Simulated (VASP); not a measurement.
**From VASP inputs to the unnamed code: LaAs (strained zincblende)**

INCAR

```
ENCUT = 520
NBANDS = 15
PREC = Accurate
NSW = 0
METAGGA = R2SCAN
ISIF = 2
EDIFF = 1E-7
LREAL = .FALSE.
LCHARG = .FALSE.
NELM = 120
ALGO = Normal
LASPH = .TRUE.
IBRION = -1
ISMEAR = 0
SIGMA = 0.01
LWAVE = .FALSE.
```

KPOINTS

```
KPOINTS created by Atomic Simulation Environment
0
Gamma
6 6 6
0 0 0
```

KPOINTS_OPT

```
special points
8
Reciprocal
0.0000000000 0.0000000000 0.0000000000 1
-0.5000000000 -0.5000000000 0.0000000000 1
-0.3750000000 -0.3750000000 0.2500000000 1
-0.3750000000 0.0000000000 0.3750000000 1
0.0000000000 0.0000000000 0.5000000000 1
-0.5000000000 -0.2500000000 0.2500000000 1
0.2864580000 -0.5000000000 -0.2135420000 1
0.3020830000 -0.5000000000 -0.1979170000 1
```

POSCAR

```
La As
 1.0000000000000000
     0.0000000000000000    3.4001315603000002    3.5075757176000000
     3.4001315603000002    0.0000000000000000    3.5075757176000000
     3.4001315603000002    3.4001315603000002    0.0000000000000000
 La  As
   1   1
Cartesian
  0.0000000000000000  0.0000000000000000  0.0000000000000000
  1.7000657801500001  1.7000657801500001  1.7537878588000000
```

VASP ran with the recommended PBE PAW datasets (16 valence electrons in the cell).

Problem. Write an unnamed-code input for this cell and level of theory.

Solution. 

```yaml
crystal:
  lattice:
    - [0.0, 3.4001315603, 3.5075757176]
    - [3.4001315603, 0.0, 3.5075757176]
    - [3.4001315603, 3.4001315603, 0.0]
  atoms:
    - { symbol: La, position: [0.0, 0.0, 0.0] }
    - { symbol: As, position: [0.25, 0.25, 0.25] }
kpoints:
  mp_grid: { grid: [6, 6, 6] }
  band_path:
    path:
      - [0.0, 0.0, 0.0]
      - [-0.5, -0.5, 0.0]
      - [-0.375, -0.375, 0.25]
      - [-0.375, 0.0, 0.375]
      - [0.0, 0.0, 0.5]
      - [-0.5, -0.25, 0.25]
      - [0.286458, -0.5, -0.213542]
      - [0.302083, -0.5, -0.197917]
    npoints: 1
hamiltonian:
  xc: r2scan
scf:
  occupations: { method: fixed }
  n_extra_bands: 4
output:
  forces: true
  stress: true
  eigenvalues: true
```

Other inputs would serve too.

```tsv
	VASP	unnamed code
gap between bands v and c	1.66 eV	1.66 eV
least direct gap	1.66 eV	1.66 eV
pressure	-1.4 GPa	-1.3 GPa
```

Datasets and cutoffs are each program's own. VASP's cell holds 16 valence electrons and the unnamed code's 26. The unnamed code's stress includes a Pulay correction; VASP's doesn't.

Time and hardware: the r2SCAN single point behind this (2 atoms in its input) took 2.6 min (wall time) on one MPI rank of Intel Xeon Platinum 8488C. Launch command: `mpirun -np 1 vasp_std`. The host was shared with other jobs, which can slow a run.
